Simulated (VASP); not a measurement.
Sn2GeO3:

```xyz
6
Lattice="5.3410 0.0000 0.0000 -2.6705 4.6254 0.0000 0.0000 0.0000 4.3818" Properties=species:S:1:pos:R:3 pbc="T T T"
Sn    2.6705    1.5418    1.2839
Sn    0.0000    3.0836    3.0979
Ge    0.0000    0.0000    2.1909
O     2.6705    0.0000    0.0000
O    -1.3352    2.3127    0.0000
O     1.3352    2.3127    0.0000
```

The cell was built by a generator and needn't be a form met in nature.

* Program: VASP 6.6.1
* Task: relaxation of cell and atoms
* Functional: PBE
* Potentials or basis: VASP PAW PBE potentials, release 64 (Sn_d, Ge_d, O)
* Cutoff: 520 eV
* k mesh: 3 × 3 × 3
* Occupations: gaussian, width 0.15 eV
* Spin: no spin polarisation

At the start: pressure 4.7 GPa; volume 18.04 Å³/atom.

**Question.** How do energy, volume and symmetry change on relaxing?

**Answer.** Over 19 steps the energy falls by 172.1 meV/atom and the volume is 17.75 Å³/atom (-1.6 %); space group P-3m1 (No. 164, to 0.05 Å).

The path:
| step | energy change (eV) | largest force (eV/Å) | pressure (GPa) | volume (Å³) |
| --- | --- | --- | --- | --- |
| 1 | 0.0000 | 0.7202 | 4.70 | 108.25 |
| 2 | -0.4275 | 1.1903 | -0.63 | 116.64 |
| 3 | -0.5554 | 1.3240 | -2.69 | 122.12 |
| 4 | -0.4998 | 1.5258 | -6.58 | 133.30 |
| 5 | -0.5792 | 1.4127 | -4.13 | 125.46 |
| 6 | -0.7982 | 0.2835 | -1.74 | 124.93 |
| 7 | -0.8249 | 0.1572 | -0.84 | 124.64 |
| 8 | -0.8263 | 0.2342 | -0.51 | 124.58 |
| 9 | -0.8267 | 0.3033 | -0.34 | 124.53 |
| 10 | -0.8371 | 0.2200 | -0.54 | 123.94 |
| 11 | -0.8675 | 0.1769 | -0.63 | 122.14 |
| 12 | -0.9262 | 0.1606 | -0.72 | 118.46 |
| 13 | -0.9861 | 0.3728 | 0.47 | 110.78 |
| 14 | -0.9859 | 0.3277 | -0.09 | 112.62 |
| 15 | -0.9876 | 0.3358 | 0.10 | 111.65 |
| 16 | -1.0111 | 0.0009 | -1.27 | 110.85 |
| 17 | -1.0121 | 0.1212 | -1.63 | 110.73 |
| 18 | -1.0225 | 0.0240 | -0.86 | 109.29 |
| 19 | -1.0328 | 0.0259 | -0.16 | 106.50 |

Final structure:
```
Sn Ge O
1.0
     5.99391    0.00000    0.00000
    -2.99695    5.19088    0.00000
     0.00000    0.00000    3.42282
Sn Ge O
2 1 3
Direct
  0.66667 0.33333 0.33245
  0.33333 0.66667 0.66755
  0.00000 0.00000 0.50000
  0.50000 0.00000 0.00000
  0.00000 0.50000 0.00000
  0.50000 0.50000 0.00000
```

Caveat: the k mesh is coarse (spacing up to 0.48 Å⁻¹), so the values aren't converged; the relaxation stopped at a loose force limit of 0.08 eV/Å, so its end isn't a converged minimum.

Run time: the PBE cell relaxation behind this (6 atoms in its input) took 2.3 min of wall time on 2 MPI ranks of Intel Xeon Platinum 8488C (Sapphire Rapids). Command: `mpirun -np 2 vasp_std > vasp.out`. The host was shared, so the time is rough.
